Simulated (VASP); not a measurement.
Method: PW91 GGA, VASP's PBE PAW potentials (set 64) (plane waves; VASP).

VASP input:

### KPOINTS
```
Automatic
0
G
11 11 9
0 0 0
```

### POSCAR
```
HfB2
1.0
  1.5863630843  -2.7476616960   0.0000000000
  1.5863630843   2.7476616960   0.0000000000
  0.0000000000   0.0000000000   3.5343423503
Hf B
1 2
Direct
  1.0000000000   1.0000000000   0.0000000000
  0.3333330000   0.6666670000   0.5000000000
  0.6666670000   0.3333330000   0.5000000000
```

**INCAR**
```
SYSTEM = HfB2
PREC = Accurate
ENCUT = 520
EDIFF = 1E-7
NELM = 100
ALGO = Normal
LREAL = .FALSE.
LASPH = .TRUE.
ISMEAR = 1
SIGMA = 0.1
GGA = 91
LMAXMIX = 6
LWAVE = .FALSE.
LCHARG = .FALSE.
ISIF = 4
IBRION = 2
NSW = 30
EDIFFG = -0.01
```

POTCAR, in this order: Hf_pv B (PBE.64 set). Program: vasp_std.

The resulting files:

### OUTCAR
```
 ion  position               nearest neighbor table
   1  0.000  0.000  0.000-   2 2.55   3 2.55   2 2.55   3 2.55   3 2.55   3 2.55   2 2.55   2 2.55
                             3 2.55   3 2.55   2 2.55   2 2.55
   2  0.333  0.667  0.500-   3 1.83   3 1.83   3 1.83   1 2.55   1 2.55   1 2.55   1 2.55   1 2.55
                             1 2.55
   3  0.667  0.333  0.500-   2 1.83   2 1.83   2 1.83   1 2.55   1 2.55   1 2.55   1 2.55   1 2.55
                             1 2.55
  LATTYP: Found a hexagonal cell.
 ALAT       =     3.1727263719
 C/A-ratio  =     1.1139764152
 Subroutine PRICEL returns:
 Original cell was already a primitive cell.
 Subroutine GETGRP returns: Found 24 space group operations
The static configuration has the point symmetry D_6h.
The dynamic configuration has the point symmetry D_6h.
 Subroutine INISYM returns: Found 24 space group operations
 Subroutine IBZKPT returns following result:
 Found     80 irreducible k-points:

 Following reciprocal coordinates:
            Coordinates               Weight
  0.000000  0.000000  0.000000      1.000000
  0.090909 -0.000000  0.000000      6.000000
  0.181818  0.000000  0.000000      6.000000
  0.272727  0.000000  0.000000      6.000000
  0.363636 -0.000000  0.000000      6.000000
  0.454545  0.000000  0.000000      6.000000
  0.090909  0.090909  0.000000      6.000000
  0.181818  0.090909  0.000000     12.000000
  0.272727  0.090909  0.000000     12.000000
  0.363636  0.090909  0.000000     12.000000
  0.454545  0.090909  0.000000      6.000000
  0.181818  0.181818  0.000000      6.000000
  0.272727  0.181818  0.000000     12.000000
  0.363636  0.181818  0.000000     12.000000
  0.272727  0.272727  0.000000      6.000000
  0.363636  0.272727  0.000000      6.000000
  0.000000  0.000000  0.111111      2.000000
  0.090909 -0.000000  0.111111     12.000000
  0.181818  0.000000  0.111111     12.000000
...
```

### OSZICAR
```
       N       E                     dE             d eps       ncg     rms          rms(c)
DAV:   1     0.282194404376E+02    0.28219E+02   -0.83838E+03  1920   0.126E+03
DAV:   2    -0.268934272058E+02   -0.55113E+02   -0.51398E+02  2360   0.237E+02
DAV:   3    -0.286831263722E+02   -0.17897E+01   -0.17642E+01  2540   0.325E+01
DAV:   4    -0.286980992723E+02   -0.14973E-01   -0.14963E-01  2316   0.328E+00
DAV:   5    -0.286982585498E+02   -0.15928E-03   -0.15925E-03  2540   0.279E-01    0.483E+01
DAV:   6    -0.263657624699E+02    0.23325E+01   -0.55217E+00  2300   0.151E+01    0.359E+01
DAV:   7    -0.263214019732E+02    0.44360E-01   -0.16020E+00  2424   0.860E+00    0.124E+01
DAV:   8    -0.262680605508E+02    0.53341E-01   -0.42891E-01  2284   0.453E+00    0.186E+00
DAV:   9    -0.262623587868E+02    0.57018E-02   -0.38151E-02  2284   0.145E+00    0.291E-01
DAV:  10    -0.262622720131E+02    0.86774E-04   -0.12069E-03  2316   0.291E-01    0.360E-01
DAV:  11    -0.262622739129E+02   -0.18998E-05   -0.12699E-04  2412   0.901E-02    0.192E-01
DAV:  12    -0.262622700381E+02    0.38748E-05   -0.13205E-05  2332   0.312E-02    0.272E-02
DAV:  13    -0.262622700023E+02    0.35843E-07   -0.50332E-07  2364   0.697E-03
   1 F= -.26262270E+02 E0= -.26262277E+02  d E =-.262623E+02
```

File OUTCAR:
```
------------------------ aborting loop because EDIFF is reached ----------------------------------------
  FORCE on cell =-STRESS in cart. coord.  units (eV):
  Direction    XX          YY          ZZ          XY          YZ          ZX
  --------------------------------------------------------------------------------------
  Total       -1.3465332     -1.3465335     -1.3184015      0.0000000     -0.0000000      0.0000000
  in kB      -70.0201751    -70.0201871    -68.5573175      0.0000000     -0.0000000      0.0000000
  external PRESSURE =     -69.5325599 kB  Pullay stress =       0.0000000 kB
  volume of cell :       30.81
      direct lattice vectors                 reciprocal lattice vectors
     1.586363084 -2.747661696  0.000000000     0.315186356 -0.181972912  0.000000000
     1.586363084  2.747661696  0.000000000     0.315186356  0.181972912  0.000000000
     0.000000000  0.000000000  3.534342350     0.000000000  0.000000000  0.282938069
 POSITION                                       TOTAL-FORCE (eV/Angst)
 -----------------------------------------------------------------------------------
      0.00000      0.00000      0.00000         0.000000      0.000000      0.000000
      1.58636      0.91589      1.76717        -0.000000     -0.000000      0.000000
      1.58636     -0.91589      1.76717         0.000000      0.000000      0.000000
 -----------------------------------------------------------------------------------
    total drift:                                0.000000     -0.000000      0.000000
  FREE ENERGIE OF THE ION-ELECTRON SYSTEM (eV)
  ---------------------------------------------------
  free  energy   TOTEN  =       -26.2622700023 eV

  energy  without entropy=      -26.2622904738  energy(sigma->0) =      -26.26227683

 reached required accuracy - stopping structural energy minimisation
```
(Selected blocks of OUTCAR.)

**OUTCAR**
```
 val. band max:        7.1885808329   @ k =   0.1818   0.1818   0.1111

 cond. band min:       7.3195663008   @ k =   0.2727   0.1818   0.0000


 Fermi energy:         7.2914707040

 k-point     1 :       0.0000    0.0000    0.0000
  band No.  band energies     occupation
      1     -23.2936      2.00000
      2     -22.8242      2.00000
      3     -22.8242      2.00000
      4      -6.1433      2.00000
      5       4.4457      2.00000
      6       4.5629      2.00000
      7       4.5703      2.00000
      8       4.5704      2.00000
      9      11.1816      0.00000
     10      11.1816      0.00000
     11      11.7550      0.00000
     12      11.7551      0.00000

 k-point     2 :       0.0909   -0.0000    0.0000
  band No.  band energies     occupation
      1     -23.2843      2.00000
      2     -22.8819      2.00000
      3     -22.8370      2.00000
      4      -5.9713      2.00000
      5       4.0703      2.00000
      6       4.4227      2.00000
      7       4.5540      2.00000
      8       4.6218      2.00000
      9      10.6527      0.00000
     10      11.0646      0.00000
     11      11.1246      0.00000
     12      11.3882      0.00000

 k-point     3 :       0.1818    0.0000    0.0000
  band No.  band energies     occupation
      1     -23.2593      2.00000
      2     -23.0337      2.00000
      3     -22.8714      2.00000
      4      -5.4756      2.00000
      5       2.9171      2.00000
      6       4.0965      2.00000
      7       4.4749      2.00000
      8       5.0171      2.00000
      9       9.5645      0.00000
     10      10.7713      0.00000
     11      10.8990      0.00000
     12      11.4677      0.00000

 k-point     4 :       0.2727    0.0000    0.0000
  band No.  band energies     occupation
      1     -23.2263      2.00000
      2     -23.2262      2.00000
      3     -22.9160      2.00000
      4      -4.7060      2.00000
      5       1.5448      2.00000
      6       3.7484      2.00000
...
```

Unless said otherwise, spin-orbit coupling is left out, though it shifts the bands of the heavy elements here.

The compound is HfB2 in the AlB2 type structure. It is a metal: the small gap between the printed band edges comes from the finite k-mesh, which misses the points where bands cross the Fermi level. This cell is one point of a volume scan, at 1.03 of the reference volume.
